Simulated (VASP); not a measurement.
VASP runs on MnAs (space group P6_3/mmc) share one base input (PBEsol GGA, plane waves, VASP's PBE PAW potentials (set 64)) and change the settings named in each case.

File KPOINTS:
```
kpoints
0
gamma
5 5 3
0 0 0
```

**INCAR**
```
LCHARG=.FALSE.
MAGMOM=3.5 3.5 0.0 0.0
NELM=100   # most electronic steps
ALGO=Normal   # blocked Davidson
LORBIT=11   # lm-projected
LASPH=.TRUE.
SIGMA=0.1   # width (eV)
PREC=Accurate
ISPIN=2   # spin-polarised
LREAL=.FALSE.
ISIF=2   # forces and stress, cell fixed
ISMEAR=-1   # Fermi-Dirac
LWAVE=.FALSE.
SYSTEM=MnAs
EDIFF=1E-6   # SCF stop (eV)
ENCUT=300   # plane-wave cut-off (eV)
LMAXMIX=4
GGA=PS   # PBEsol
```

**POSCAR**
```
MnAs
1
    1.8600000000    -3.2216140000     0.0000000000
    1.8600000000     3.2216140000     0.0000000000
    0.0000000000     0.0000000000     5.7000000000
Mn As
2 2
Direct
  0.0000000000   0.0000000000   0.5000000000
  0.0000000000   0.0000000000   0.0000000000
  0.3333330000   0.6666670000   0.2500000000
  0.6666670000   0.3333330000   0.7500000000
```

POTCAR, in this order: Mn_pv As (PBE.64 set). Program: vasp_std.

Q: The input is changed, and against the base run the energy per atom (σ→0) rises by 2.503 eV/atom; the pressure decreases by 6.52 GPa; the cell moment drops by 1.94 μB. Name the change that produced these shifts.
A) GGA removed, POTCAR Mn_pv As (LDA.64 set)
B) GGA_COMPAT = .FALSE., ISPIN removed, LNONCOLLINEAR = .TRUE., LSORBIT = .TRUE., MAGMOM = 0.0 0.0 3.5 0.0 0.0 3.5 0.0 0.0 0.0 0.0 0.0 0.0, program vasp_ncl
C) KPOINTS 1×1×1 Γ-centred mesh

A: C, KPOINTS 1×1×1 Γ-centred mesh

At this cut-off the stress carries a Pulay error, which pulls relaxed volumes low. The moments were started parallel, and other spin orders were not tried in this run.

The structure is a typed MnAs crystal. The cell was not relaxed at this level.
